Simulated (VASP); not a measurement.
Computed with PBE GGA with D3 dispersion (Becke-Johnson damping), VASP's PBE PAW potentials (set 64) (plane waves; VASP).

Input for VASP

### INCAR
```
! general
SYSTEM =PtS2 monolayer
PREC   =Accurate
ENCUT  =400
LREAL  =.False.
LASPH  =.True.
ISYM   =0

! electronic loop
EDIFF  =1E-6
NELM   =100
ALGO   =Normal
LMAXMIX=6

! smearing
ISMEAR =0
SIGMA  =0.05

! functional
GGA    =PE
IVDW   =12

! ions
ISIF   =2

! output
LWAVE  =.False.
LCHARG =.False.
LORBIT =11
LVHAR  =.True.

! other
LDIPOL =.True.
IDIPOL =3
DIPOL  =0.5 0.5 0.5
```

### KPOINTS
```
K-points
0
gamma
12 12 1
```

### KPOINTS_OPT
```
k-points along high-symmetry lines
15
Line-mode
Reciprocal
  0.000000   0.000000   0.000000 ! GAMMA
  0.500000   0.000000   0.000000 ! M

  0.500000   0.000000   0.000000 ! M
  0.333333   0.333333   0.000000 ! K

  0.333333   0.333333   0.000000 ! K
  0.000000   0.000000   0.000000 ! GAMMA
```

### POSCAR
```
PtS2 monolayer
1.0
  3.4647450446   0.0000000000   0.0000000000
 -1.7323725223   3.0005573032   0.0000000000
  0.0000000000   0.0000000000  18.3655376891
S Pt
2 1
Direct
  0.6666670000   0.3333330000   0.4301177994
  0.3333330000   0.6666670000   0.5698822006
  0.0000000000   0.0000000000   0.5000000000
```

POTCAR, in this order: S Pt (PBE.64 set). Program: vasp_std.

The resulting files:

### OSZICAR
```
       N       E                     dE             d eps       ncg     rms          rms(c)
DAV:   1     0.154161940817E+03    0.15416E+03   -0.72567E+03  2228   0.913E+02
DAV:   2    -0.258294054627E+01   -0.15674E+03   -0.15168E+03  3378   0.193E+02
DAV:   3    -0.164720859746E+02   -0.13889E+02   -0.13699E+02  2906   0.704E+01
DAV:   4    -0.167368863516E+02   -0.26480E+00   -0.26447E+00  3042   0.110E+01
DAV:   5    -0.167426331985E+02   -0.57468E-02   -0.57463E-02  3052   0.151E+00    0.190E+01
DAV:   6    -0.155980815464E+02    0.11446E+01   -0.76030E+00  2619   0.283E+01    0.121E+01
DAV:   7    -0.154319598578E+02    0.16612E+00   -0.16942E+00  2549   0.144E+01    0.496E+00
DAV:   8    -0.153910360996E+02    0.40924E-01   -0.10345E-01  2934   0.334E+00    0.107E+00
DAV:   9    -0.153866232192E+02    0.44129E-02   -0.25324E-02  2815   0.164E+00    0.243E-01
DAV:  10    -0.153868660861E+02   -0.24287E-03   -0.25588E-03  2948   0.452E-01    0.160E-01
DAV:  11    -0.153869061648E+02   -0.40079E-04   -0.15915E-04  2941   0.139E-01    0.678E-02
DAV:  12    -0.153869018590E+02    0.43058E-05   -0.33642E-05  2724   0.597E-02    0.235E-02
DAV:  13    -0.153869032174E+02   -0.13584E-05   -0.18175E-05  3018   0.397E-02    0.700E-03
DAV:  14    -0.153869041972E+02   -0.97983E-06   -0.19234E-06  2314   0.995E-03
   1 F= -.16248392E+02 E0= -.16248392E+02  d E =-.589408E-14
       N       E                     dE             ncg
```

OUTCAR:
```
------------------------ aborting loop because EDIFF is reached ----------------------------------------
 Edisp (eV)   -0.86149
  FORCE on cell =-STRESS in cart. coord.  units (eV):
  Direction    XX          YY          ZZ          XY          YZ          ZX
  --------------------------------------------------------------------------------------
  Total       1.54805     1.54802    -0.04185    -0.00002    -0.00003     0.00005
  in kB      12.99031    12.99006    -0.35117    -0.00020    -0.00023     0.00042
  external pressure =        8.54 kB  Pullay stress =        0.00 kB
  volume of cell :      190.93
      direct lattice vectors                 reciprocal lattice vectors
     3.464745045  0.000000000  0.000000000     0.288621525  0.166635711  0.000000000
    -1.732372522  3.000557303  0.000000000     0.000000000  0.333271422  0.000000000
     0.000000000  0.000000000 18.365537689     0.000000000  0.000000000  0.054449808
 POSITION                                       TOTAL-FORCE (eV/Angst)
 -----------------------------------------------------------------------------------
      1.73237      1.00018      7.89934        -0.000018      0.000011      0.004929
     -0.00000      2.00037     10.46619         0.000017     -0.000011     -0.005202
      0.00000      0.00000      9.18277         0.000001     -0.000000      0.000274
 -----------------------------------------------------------------------------------
    total drift:                                0.000001     -0.000001      0.000509
  FREE ENERGIE OF THE ION-ELECTRON SYSTEM (eV)
  ---------------------------------------------------
  free  energy   TOTEN  =       -16.2483919594 eV

  energy  without entropy=      -16.2483919594  energy(sigma->0) =      -16.24839196

 total charge

# of ion       s       p       d       tot
------------------------------------------
    1        1.359   2.292   0.000   3.651
    2        1.359   2.292   0.000   3.651
    3        0.705   0.808   7.990   9.503
--------------------------------------------------
tot          3.422   5.393   7.990  16.806
```
(Selected blocks of OUTCAR.)

The cell holds a wide vacuum, so values per volume refer to the whole cell.

The cell is a sheet with vacuum, built from a generated structure and compressed by 2 % along both in-plane directions, hence the large in-plane stress.
